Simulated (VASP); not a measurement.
Method: optB86b-vdW, VASP's PBE PAW potentials (set 64) (plane waves; VASP).

A VASP calculation is set up with these files.

File KPOINTS:
```
Automatic mesh
0
Gamma
13 13 13
0 0 0
```

### POSCAR
```
Cr
1
    2.8800875876     0.0000000000     0.0000000000
    0.0000000000     2.8800875876     0.0000000000
    0.0000000000     0.0000000000     2.8800875876
Cr
2
Direct
  0.0000000000   0.0000000000   0.0000000000
  0.5000000000   0.5000000000   0.5000000000
```

INCAR:
```
! general
SYSTEM    =  Cr
PREC      =  Accurate
ENCUT     =  520   ! plane-wave cut-off (eV)
LREAL     =  .FALSE.   ! projection in real space or not
LASPH     =  .TRUE.   ! aspherical one-centre terms

! electronic loop
EDIFF     =  1E-7   ! SCF stop (eV)
NELM      =  100   ! most electronic steps
ALGO      =  Normal   ! blocked Davidson
LMAXMIX   =  4   ! l cut-off of mixed one-centre charges

! smearing
ISMEAR    =  1   ! Methfessel-Paxton
SIGMA     =  0.1

! functional
GGA       =  MK
LUSE_VDW  =  .TRUE.
AGGAC     =  0.0
PARAM1    =  0.1234
PARAM2    =  1.0

! ions
ISIF      =  2   ! forces and stress, cell fixed

! output
LWAVE     =  .FALSE.
LCHARG    =  .FALSE.
```

POTCAR, in this order: Cr_pv (PBE.64 set). Program: vasp_std.

What VASP printed:

OUTCAR:
```
 ion  position               nearest neighbor table
   1  0.000  0.000  0.000-   2 2.49   2 2.49   2 2.49   2 2.49   2 2.49   2 2.49   2 2.49   2 2.49
  LATTYP: Found a simple cubic cell.
 ALAT       =     2.8800875876
 Subroutine PRICEL returns following result:
  LATTYP: Found a body centered cubic cell.
 ALAT       =     2.8800875876
 Subroutine GETGRP returns: Found 48 space group operations
The static configuration has the point symmetry O_h .
The dynamic configuration has the point symmetry O_h .
 Subroutine INISYM returns: Found 48 space group operations
 Subroutine IBZKPT returns following result:
 Found     84 irreducible k-points:

 Following reciprocal coordinates:
            Coordinates               Weight
  0.000000  0.000000  0.000000      1.000000
  0.076923  0.000000  0.000000      6.000000
  0.153846  0.000000  0.000000      6.000000
  0.230769  0.000000  0.000000      6.000000
  0.307692  0.000000  0.000000      6.000000
  0.384615  0.000000  0.000000      6.000000
  0.461538  0.000000  0.000000      6.000000
  0.076923  0.076923  0.000000     12.000000
  0.153846  0.076923  0.000000     24.000000
...
```

**OSZICAR**
```
       N       E                     dE             d eps       ncg     rms          rms(c)
DAV:   1     0.235178272596E+03    0.23518E+03   -0.14532E+04  2688   0.184E+03
DAV:   2    -0.857743060815E+01   -0.24376E+03   -0.24204E+03  2848   0.498E+02
DAV:   3    -0.166997115582E+02   -0.81223E+01   -0.80250E+01  3464   0.103E+02
DAV:   4    -0.168096871946E+02   -0.10998E+00   -0.10996E+00  3176   0.122E+01
DAV:   5    -0.168121861419E+02   -0.24989E-02   -0.24989E-02  3664   0.154E+00    0.177E+01
DAV:   6    -0.134360080907E+02    0.33762E+01   -0.21057E+01  2856   0.543E+01    0.288E+00
DAV:   7    -0.134075674484E+02    0.28441E-01   -0.20012E-01  2864   0.568E+00    0.164E+00
DAV:   8    -0.133893329904E+02    0.18234E-01   -0.22401E-02  3504   0.207E+00    0.178E-01
DAV:   9    -0.133889828157E+02    0.35017E-03   -0.43717E-03  2944   0.786E-01    0.924E-02
DAV:  10    -0.133889487922E+02    0.34023E-04   -0.69615E-04  2992   0.283E-01    0.464E-02
DAV:  11    -0.133889423542E+02    0.64381E-05   -0.14144E-04  3176   0.134E-01    0.132E-02
DAV:  12    -0.133889437561E+02   -0.14019E-05   -0.23412E-05  3232   0.540E-02    0.519E-03
DAV:  13    -0.133889441138E+02   -0.35773E-06   -0.11660E-06  3600   0.651E-03    0.385E-03
DAV:  14    -0.133889442975E+02   -0.18367E-06   -0.56144E-08  1488   0.317E-03    0.419E-04
DAV:  15    -0.133889443961E+02   -0.98567E-07   -0.11693E-08  1456   0.146E-03
   1 F= -.13388944E+02 E0= -.13389297E+02  d E =0.105887E-02
```

File OUTCAR:
```
------------------------ aborting loop because EDIFF is reached ----------------------------------------
  FORCE on cell =-STRESS in cart. coord.  units (eV):
  Direction    XX          YY          ZZ          XY          YZ          ZX
  --------------------------------------------------------------------------------------
  Total       -2.0595811     -2.0595811     -2.0595811     -0.0000000     -0.0000000     -0.0000000
  in kB     -138.1250315   -138.1250315   -138.1250315     -0.0000000     -0.0000000     -0.0000000
  external PRESSURE =    -138.1250315 kB  Pullay stress =       0.0000000 kB
  volume of cell :       23.89
      direct lattice vectors                 reciprocal lattice vectors
     2.880087588  0.000000000  0.000000000     0.347211663  0.000000000  0.000000000
     0.000000000  2.880087588  0.000000000     0.000000000  0.347211663  0.000000000
     0.000000000  0.000000000  2.880087588     0.000000000  0.000000000  0.347211663
 POSITION                                       TOTAL-FORCE (eV/Angst)
 -----------------------------------------------------------------------------------
      0.00000      0.00000      0.00000        -0.000000     -0.000000     -0.000000
      1.44004      1.44004      1.44004         0.000000      0.000000      0.000000
 -----------------------------------------------------------------------------------
    total drift:                                0.000000      0.000000     -0.000000
  FREE ENERGIE OF THE ION-ELECTRON SYSTEM (eV)
  ---------------------------------------------------
  free  energy   TOTEN  =       -13.3889443961 eV

  energy  without entropy=      -13.3900032659  energy(sigma->0) =      -13.38929735
```
(Selected blocks of OUTCAR.)

The crystal is bcc Cr, run without magnetic order in the two-atom cubic cell that could hold the antiferromagnetic one. This cell is one point of a volume scan, at 1.06 of the reference volume. The run is not spin-polarised, so no magnetic state was tried.
